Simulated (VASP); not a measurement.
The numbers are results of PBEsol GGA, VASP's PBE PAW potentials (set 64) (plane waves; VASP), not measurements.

VASP ran on this input.

KPOINTS:
```
Automatic mesh
0
Gamma
8 8 8
0 0 0
```

INCAR:
```
SYSTEM  =  MgSe
PREC  =  Accurate; ENCUT  =  480; LREAL  =  F
LASPH  =  T
EDIFF  =  1E-7; NELM  =  100; ALGO  =  Normal
LMAXMIX  =  4
ISMEAR  =  0; SIGMA  =  0.05
GGA  =  PS
ISIF  =  2
LWAVE  =  F; LCHARG  =  F
```

### POSCAR
```
MgSe
1
    0.0000000000     2.7238224524     2.7646797892
    2.7646797892     0.0000000000     2.7646797892
    2.7646797892     2.7238224524     0.0000000000
Mg Se
1 1
Direct
  0.0000000000   0.0000000000   0.0000000000
  0.5000000000   0.5000000000   0.5000000000
```

POTCAR, in this order: Mg Se (PBE.64 set). Program: vasp_std.

The run wrote:

**OSZICAR**
```
       N       E                     dE             d eps       ncg     rms          rms(c)
DAV:   1     0.232095070158E+02    0.23210E+02   -0.33662E+03   968   0.743E+02
DAV:   2    -0.740907593416E+01   -0.30619E+02   -0.27929E+02  1232   0.962E+01
DAV:   3    -0.840510865225E+01   -0.99603E+00   -0.99603E+00  1128   0.245E+01
DAV:   4    -0.840851243730E+01   -0.34038E-02   -0.34038E-02  1496   0.161E+00
DAV:   5    -0.840851488993E+01   -0.24526E-05   -0.24529E-05  1176   0.368E-02    0.287E+00
DAV:   6    -0.814695057302E+01    0.26156E+00   -0.54793E-01  1016   0.338E+00    0.179E+00
DAV:   7    -0.809995603900E+01    0.46995E-01   -0.21504E-01  1168   0.222E+00    0.867E-01
DAV:   8    -0.809739670216E+01    0.25593E-02   -0.77356E-03  1080   0.607E-01    0.191E-01
DAV:   9    -0.809735569306E+01    0.41009E-04   -0.12867E-04  1264   0.802E-02    0.120E-01
DAV:  10    -0.809735134880E+01    0.43443E-05   -0.11495E-04  1104   0.538E-02    0.207E-02
DAV:  11    -0.809734979830E+01    0.15505E-05   -0.67565E-06  1080   0.145E-02    0.637E-03
DAV:  12    -0.809734985190E+01   -0.53604E-07   -0.40292E-07  1224   0.402E-03
   1 F= -.80973499E+01 E0= -.80973499E+01  d E =-.270041E-17
```

File OUTCAR:
```
------------------------ aborting loop because EDIFF is reached ----------------------------------------
  FORCE on cell =-STRESS in cart. coord.  units (eV):
  Direction    XX          YY          ZZ          XY          YZ          ZX
  --------------------------------------------------------------------------------------
  Total       -0.5693401     -0.2553100     -0.5693401     -0.0000000     -0.0000000      0.0000000
  in kB      -21.9070507     -9.8238108    -21.9070507     -0.0000000     -0.0000000      0.0000000
  external PRESSURE =     -17.8793041 kB  Pullay stress =       0.0000000 kB
  volume of cell :       41.64
      direct lattice vectors                 reciprocal lattice vectors
     0.000000000  2.723822452  2.764679789    -0.180852771  0.183565562  0.180852771
     2.764679789  0.000000000  2.764679789     0.180852771 -0.183565562  0.180852771
     2.764679789  2.723822452  0.000000000     0.180852771  0.183565562 -0.180852771
 POSITION                                       TOTAL-FORCE (eV/Angst)
 -----------------------------------------------------------------------------------
      0.00000      0.00000      0.00000        -0.000000      0.000000      0.000000
      2.76468      2.72382      2.76468         0.000000     -0.000000     -0.000000
 -----------------------------------------------------------------------------------
    total drift:                                0.000000      0.000000      0.000000
  FREE ENERGIE OF THE ION-ELECTRON SYSTEM (eV)
  ---------------------------------------------------
  free  energy   TOTEN  =        -8.0973498519 eV

  energy  without entropy=       -8.0973498519  energy(sigma->0) =       -8.09734985
```
(Selected blocks of OUTCAR.)

### OUTCAR
```
 val. band max:        2.9362661031   @ k =   0.0000   0.0000   0.0000

 cond. band min:       4.5877840778   @ k =   0.5000   0.0000   0.5000


 Fermi energy:         3.2161761206

 k-point     1 :       0.0000    0.0000    0.0000
  band No.  band energies     occupation
      1      -9.9081      2.00000
      2       2.8596      2.00000
      3       2.9363      2.00000
      4       2.9363      2.00000
      5       5.2299      0.00000
      6      10.2079      0.00000
      7      10.2079      0.00000
      8      10.3462      0.00000

 k-point     2 :       0.1250    0.0000    0.0000
  band No.  band energies     occupation
      1      -9.7811      2.00000
      2       1.6869      2.00000
      3       2.7983      2.00000
      4       2.8311      2.00000
      5       6.2189      0.00000
      6       9.9060      0.00000
      7      10.4074      0.00000
      8      10.5241      0.00000

 k-point     3 :       0.2500    0.0000    0.0000
  band No.  band energies     occupation
      1      -9.4417      2.00000
      2      -0.0650      2.00000
      3       2.6039      2.00000
      4       2.6059      2.00000
      5       6.8365      0.00000
      6       9.7970      0.00000
      7       9.9662      0.00000
      8      10.4709      0.00000

 k-point     4 :       0.3750    0.0000    0.0000
  band No.  band energies     occupation
      1      -9.0387      2.00000
      2      -1.4118      2.00000
      3       2.4059      2.00000
      4       2.4378      2.00000
      5       6.6866      0.00000
      6       9.0937      0.00000
      7       9.2534      0.00000
      8      11.3503      0.00000

 k-point     5 :       0.5000    0.0000    0.0000
  band No.  band energies     occupation
      1      -8.8448      2.00000
      2      -1.9322      2.00000
      3       2.3306      2.00000
      4       2.3739      2.00000
      5       6.5806      0.00000
      6       8.8449      0.00000
      7       8.9986      0.00000
...
```

The compound is MgSe in the rock salt structure. This cell was strained or had an atom moved on purpose.
